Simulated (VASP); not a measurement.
```
Ir
1.0
    0.00000     1.94821     1.87979
    1.96018     0.00000     1.87979
    1.96018     1.94821     0.00000
Ir
1
Direct
  0.00000   0.00000   0.00000
```

The base run (VASP): PBE GGA, plane waves, VASP's PBE PAW potentials (set 64). Settings: 400 eV cut-off, 15×15×15 Γ-centred mesh, first-order Methfessel-Paxton smearing of 0.10 eV, potentials Ir.

The base run took about 10 core-seconds. Costs are core time on shared hosts, one run each; read them as rough ratios.

Pressures at a finite cut-off, here 400 eV, hold a Pulay part, which wasn't tested here. SCAN is also known to be sensitive to the integration grid, which wasn't tested either, so the wide gap between its pressure and r2SCAN's may be partly numerical.

| setting | cost over the base run | electronic steps | pressure (GPa) |
|---|---|---|---|
| GGA = RE | within a factor of 2 | 11 | 7.14 |
| base run | reference | 11 | 4.25 |
| GGA = RP | within a factor of 2 | 11 | 8.30 |
| GGA = PS | within a factor of 2 | 11 | -6.89 |
| AGGAC = 0.0, GGA = BO, LUSE_VDW = .TRUE., PARAM1 = 0.1833333333, PARAM2 = 0.22 | within a factor of 2 | 11 | 7.95 |
| GGA removed, LMIXTAU = .TRUE., METAGGA = R2SCAN | about 5 times | 14 | -1.35 |
| GGA removed, LMIXTAU = .TRUE., METAGGA = SCAN | about 9 times | 26 | -18.90 |

Left out are runs that failed, have no time on record or changed the cell.

The compound is Ir in the fcc structure. The cell was not relaxed at this level, it is distorted from the ideal structure.
